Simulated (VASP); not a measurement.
# CoGe (P2_13) in VASP: relaxation of volume and atoms at fixed shape with PBEsol

Aim: the relaxation of volume and atoms at fixed shape of CoGe with PBEsol.

All numbers are computed with VASP 6.6.1; they aren't measurements. Logs are shortened: lines on timing, memory, paths and dates and some standing lists are left out, and cuts for length are marked.

### 1 The cell of the first run

Symmetry: P2_13, No. 198, cubic system. Conventional cell: a = 4.567 Å, b = 4.567 Å, c = 4.567 Å, α = 90.00°, β = 90.00°, γ = 90.00°. Co (site symmetry 3) has 7 Ge at 2.36 to 2.56 Å and 6 Co at 2.80 Å within 3.1 Å. Within 3.1 Å of Ge (site symmetry 3) lie 7 Co at 2.36 to 2.56 Å and 6 Ge at 2.83 Å.

### 2 Relaxation of volume and atoms at fixed shape, PBEsol, target pressure 5 GPa, at which the enthalpy is minimised

Input file INCAR:

```
SYSTEM = CoGe
  ALGO = Normal
  EDIFF = 1E-7
  EDIFFG = -0.01
  ENCUT = 600
  GGA = PS
  IBRION = 2
  ISIF = 8
  ISMEAR = 0
  LASPH = .True.
  LCHARG = .False.
  LREAL = .False.
  LWAVE = .False.
  NELM = 60
  NSW = 60
  PREC = Accurate
  PSTRESS = 50.0
  SIGMA = 0.05
```

Input file KPOINTS:

```
k-points
0
Gamma
  8 8 8
  0 0 0
```

Input file POSCAR:

```
CoGe
1.0
    4.5671496891      0.0000000000      0.0000000000
    0.0000000000      4.5671496891      0.0000000000
    0.0000000000      0.0000000000      4.5671496891
Co Ge
4 4
Direct
    0.1384800859      0.1384800859      0.1384800859
    0.6384800859      0.3615199141      0.8615199141
    0.8615199141      0.6384800859      0.3615199141
    0.3615199141      0.8615199141      0.6384800859
    0.8401278415      0.8401278415      0.8401278415
    0.3401278415      0.6598721585      0.1598721585
    0.1598721585      0.3401278415      0.6598721585
    0.6598721585      0.1598721585      0.3401278415
```

Potentials or basis: VASP PAW PBE potentials, release 64 (Co, Ge_d).

Run with:

```sh
cat potpaw_PBE.64/Co/POTCAR potpaw_PBE.64/Ge_d/POTCAR > POTCAR
mpirun -np 1 vasp_std > vasp.out
```

OUTCAR:

```text
SYSTEM = CoGe
   EDIFF = 1E-7
   EDIFFG = -0.01
   ENCUT = 600
   GGA = PS
   IBRION = 2
   ISIF = 8
   ISMEAR = 0
   LASPH = .True.
   LREAL = .False.
   NELM = 60
   NSW = 60
   PREC = Accurate
   PSTRESS = 50.0

 ion  position               nearest neighbor table
   1  0.138  0.138  0.138-   5 2.36   6 2.37   7 2.37   8 2.37   6 2.56   7 2.56   8 2.56   3 2.80
                             4 2.80   2 2.80   4 2.80   3 2.80   2 2.80
   2  0.638  0.362  0.862-   6 2.36   5 2.37   7 2.37   8 2.37   7 2.56   8 2.56   5 2.56   1 2.80
                             3 2.80   3 2.80   4 2.80   4 2.80   1 2.80
   3  0.862  0.638  0.362-   7 2.36   6 2.37   5 2.37   8 2.37   8 2.56   5 2.56   6 2.56   1 2.80
                             2 2.80   2 2.80   1 2.80   4 2.80   4 2.80
   4  0.362  0.862  0.638-   8 2.36   6 2.37   7 2.37   5 2.37   6 2.56   7 2.56   5 2.56   1 2.80
                             1 2.80   2 2.80   2 2.80   3 2.80   3 2.80
   5  0.840  0.840  0.840-   1 2.36   2 2.37   3 2.37   4 2.37   2 2.56   3 2.56   4 2.56   6 2.83
                             7 2.83   8 2.83   8 2.83   7 2.83   6 2.83
   6  0.340  0.660  0.160-   2 2.36   1 2.37   3 2.37   4 2.37   3 2.56   4 2.56   1 2.56   8 2.83
                             5 2.83   7 2.83   7 2.83   8 2.83   5 2.83
   7  0.160  0.340  0.660-   3 2.36   2 2.37   1 2.37   4 2.37   4 2.56   1 2.56   2 2.56   8 2.83
                             5 2.83   6 2.83   5 2.83   6 2.83   8 2.83
   8  0.660  0.160  0.340-   4 2.36   2 2.37   3 2.37   1 2.37   2 2.56   3 2.56   1 2.56   7 2.83
                             5 2.83   5 2.83   6 2.83   6 2.83   7 2.83

  LATTYP: Found a simple cubic cell.
 ALAT       =     4.5671496891

  Lattice vectors:

 A1 = (   4.5671496891,   0.0000000000,   0.0000000000)
 A2 = (   0.0000000000,   4.5671496891,   0.0000000000)
 A3 = (   0.0000000000,   0.0000000000,   4.5671496891)

Analysis of symmetry for initial positions (statically):
=====================================================================
 Subroutine PRICEL returns:
 Original cell was already a primitive cell.

 Routine SETGRP: Setting up the symmetry group for a
 simple cubic supercell.

 Subroutine GETGRP returns: Found 12 space group operations
 (whereof  3 operations were pure point group operations)
 out of a pool of 48 trial point group operations.

The static configuration has the point symmetry C_3 .
 The point group associated with its full space group is T   .

Analysis of symmetry for dynamics (positions and initial velocities):
=====================================================================
 Subroutine PRICEL returns:
 Original cell was already a primitive cell.

 Routine SETGRP: Setting up the symmetry group for a
 simple cubic supercell.

 Subroutine GETGRP returns: Found 12 space group operations
[... 133 lines left out ...]
   IALGO  =     38    algorithm
   IMIX   =      4    mixing-type and parameters
     AMIX     =   0.40;   BMIX     =  1.00
     AMIX_MAG =   1.60;   BMIX_MAG =  1.00
  volume/ion in A,a.u.               =      11.91        80.36
  Fermi-wavevector in a.u.,A,eV,Ry     =   1.618175  3.057908 35.626730  2.618491
  Thomas-Fermi vector in A             =   2.712481
   LORBIT       =      0    0 simple, 1 ext, 2 COOP (PROOUT), +10 PAW based schemes
   GGA     = PS    functional components
   LHFCALC =     F    Hartree Fock is set to
   AEXX    =    0.0000 exact exchange contribution
   IVDW    =     0    specifies the selected vdW correction
   LEPSILON=     F    determine dielectric tensor
   LRPA    =     F    only Hartree local field effects (RPA)
 conjugate gradient relaxation of ions
 non-spin polarized calculation
 Gauss-broadening in eV      SIGMA  =   0.05
  energy-cutoff  :      600.00
  volume of cell :       95.27
 maximum number of plane-waves:      3197
   NGX = 19   NGY = 19   NGZ = 19

--------------------------------------- Ionic step        1  -------------------------------------------

 number of electron      92.0000107 magnetization

 Free energy of the ion-electron system (eV)
  ---------------------------------------------------
  ext. energy  EPLUGINS =         0.00000000
  ---------------------------------------------------
  free energy    TOTEN  =       -53.13000534 eV

  energy without entropy =      -53.12786189  energy(sigma->0) =      -53.12893362

------------------------ aborting loop because EDIFF is reached ----------------------------------------

  FORCE on cell =-STRESS in cart. coord.  units (eV):
  Direction    XX          YY          ZZ          XY          YZ          ZX
  --------------------------------------------------------------------------------------
  -------------------------------------------------------------------------------------
  Total        0.1034061      0.1034061      0.1034061      0.0000000      0.0000000      0.0000000
  in kB        1.7390864      1.7390864      1.7390864      0.0000000      0.0000000      0.0000000
  external PRESSURE =     -48.2609136 kB  Pullay stress =      50.0000000 kB
[... 115 lines left out ...]
  energy  without entropy=      -53.0946931602  energy(sigma->0) =      -53.09575786

  enthalpy is  TOTEN    =       -50.1897464799 eV   P V=        2.9070760848

[... ionic steps 4 to 7 ...]

--------------------------------------- Ionic step        8  -------------------------------------------

 number of electron      92.0000075 magnetization

------------------------ aborting loop because EDIFF is reached ----------------------------------------
[... 83 lines left out ...]
--------------------------------------- Ionic step       10  -------------------------------------------

 number of electron      92.0000075 magnetization

 Free energy of the ion-electron system (eV)
  ---------------------------------------------------
  ext. energy  EPLUGINS =         0.00000000
  ---------------------------------------------------
  free energy    TOTEN  =       -53.09423706 eV

  energy without entropy =      -53.09209954  energy(sigma->0) =      -53.09316830

 E-fermi :  10.9579     XC(G=0): -13.6315

 val. band max:       10.9558221675   @ k =   0.1250   0.1250   0.1250
 cond. band min:      10.9647445919   @ k =   0.5000   0.5000   0.0000
 fundamental gap:      0.0089224244
 Fermi energy:        10.9579383431

 k-point     1 :       0.0000    0.0000    0.0000
  band No.  band energies     occupation
      1     -13.8114      2.00000
      2     -13.8114      2.00000
      3     -13.8114      2.00000
      4     -13.7654      2.00000
      5     -13.7654      2.00000
      6     -13.7654      2.00000
[... 1381 lines left out ...]
     54      15.3330      0.00000
     55      16.0955      0.00000

 [... further k-points ...]
[... 5 lines left out ...]
  --------------------------------------------------------------------------------------
  -------------------------------------------------------------------------------------
  Total        2.8960043      2.8960043      2.8960043      0.0000000      0.0000000      0.0000000
  in kB       49.8993718     49.8993718     49.8993718      0.0000000      0.0000000      0.0000000
  external PRESSURE =      -0.1006282 kB  Pullay stress =      50.0000000 kB
[... 27 lines left out ...]
  energy  without entropy=      -53.0920995435  energy(sigma->0) =      -53.09316830

  enthalpy is  TOTEN    =       -50.1923925828 eV   P V=        2.9018444723

 reached required accuracy - stopping structural energy minimisation
```

Wall time 22 min (1 thread of AMD EPYC 9R45 (Zen 5), shared host); peak memory 0.32 GiB.

Results:

```
Free energy                                            : -53.0942 eV
Relaxed volume                                         : 11.62 Å³/atom
Relaxed cell                                           : a = 4.530 Å, b = 4.530 Å, c = 4.530 Å, α = 90.00°, β = 90.00°, γ = 90.00°
Space group after relaxing (to 0.05 Å)                 : P2_13 (No. 198)
Energy change on relaxing (the enthalpy is what falls) : +4.5 meV/atom
Ionic steps                                            : 10
Pressure after relaxing                                : 5.0 GPa
Band gap on the k mesh                                 : zero (band 46 reaches 10.96 eV, above the bottom of band 47 at 10.74 eV)
```

Step by step:
```csv
step,energy change (eV),largest force (eV/Å),pressure (GPa),volume (Å³)
1,0.0000,0.0038,0.17,95.27
2,0.1786,0.1955,12.19,90.41
3,0.0332,0.0808,4.98,93.15
4,0.0345,0.0824,5.06,93.11
5,0.0347,0.0635,5.07,93.07
6,0.0372,0.0244,5.10,92.94
7,0.0331,0.0062,4.77,93.07
8,0.0346,0.0132,4.88,93.02
9,0.0368,0.0117,5.05,92.95
10,0.0358,0.0004,4.99,92.99
```

Final structure:
```
CELL_PARAMETERS angstrom
4.53042 0.00000 0.00000
0.00000 4.53042 0.00000
0.00000 0.00000 4.53042
ATOMIC_POSITIONS crystal
Co 0.14031 0.14031 0.14031
Co 0.64031 0.35969 0.85969
Co 0.85969 0.64031 0.35969
Co 0.35969 0.85969 0.64031
Ge 0.84063 0.84063 0.84063
Ge 0.34063 0.65937 0.15937
Ge 0.15937 0.34063 0.65937
Ge 0.65937 0.15937 0.34063
```

Caveat: the cell is relaxed towards a set pressure, so the enthalpy falls and the energy may rise; the PAW data sets were made with another functional, which shifts forces and pressure a little. Spin polarisation is off, so any magnetic state and its effect on volume and gap are missing.
